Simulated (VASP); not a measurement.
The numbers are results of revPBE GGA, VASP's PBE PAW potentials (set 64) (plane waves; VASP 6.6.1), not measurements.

The input files of a VASP run:

KPOINTS:
```
Automatic
0
G
  9 9 9
```

### INCAR
```
LMAXMIX = 6   # l cut-off of mixed one-centre charges
GGA = RE
EDIFF = 1E-7
ISIF = 2
NELM = 100
LASPH = .True.
SYSTEM = EuO
PREC = Accurate
ISMEAR = 0
ENCUT = 520
LCHARG = .False.
SIGMA = 0.05   # width (eV)
LWAVE = .False.
ALGO = Normal   # blocked Davidson
LREAL = .False.   # projection in real space or not
```

POSCAR:
```
EuO
1
    0.0000000000     2.4847158493     2.4847158493
    2.4847158493     0.0000000000     2.4847158493
    2.4847158493     2.4847158493     0.0000000000
Eu O
1 1
Direct
  0.0000000000   0.0000000000   0.0000000000
  0.5000000000   0.5000000000   0.5000000000
```

POTCAR, in this order: Eu_2 O (PBE.64 set). Program: vasp_std.

The 4f electrons are frozen in the core of the lanthanide potential, so 4f levels, which can set the real gap, and their magnetism are missing.

Problem. Predict the energy per atom (σ→0), pressure.

Solution. 
```yaml
energy per atom (σ→0): -6.248 eV/atom
pressure: 3.35 GPa
```

File OSZICAR:
```
...
DAV:   9    -0.124961651698E+02   -0.11752E-03   -0.31937E-03   971   0.539E-01    0.119E-01
DAV:  10    -0.124969287905E+02   -0.76362E-03   -0.10424E-03   851   0.348E-01    0.978E-02
DAV:  11    -0.124969441246E+02   -0.15334E-04   -0.63527E-05  1213   0.964E-02    0.437E-02
DAV:  12    -0.124969521779E+02   -0.80534E-05   -0.24065E-05   848   0.482E-02    0.237E-03
DAV:  13    -0.124969524107E+02   -0.23272E-06   -0.12214E-06  1159   0.127E-02    0.142E-03
DAV:  14    -0.124969525335E+02   -0.12287E-06   -0.97820E-08   878   0.301E-03    0.614E-04
DAV:  15    -0.124969525470E+02   -0.13425E-07   -0.33471E-08   475   0.215E-03
   1 F= -.12496953E+02 E0= -.12496953E+02  d E =-.108758E-17
```

The compound is EuO in the rock salt structure. This cell is one point of a volume scan, at 0.97 of the reference volume.
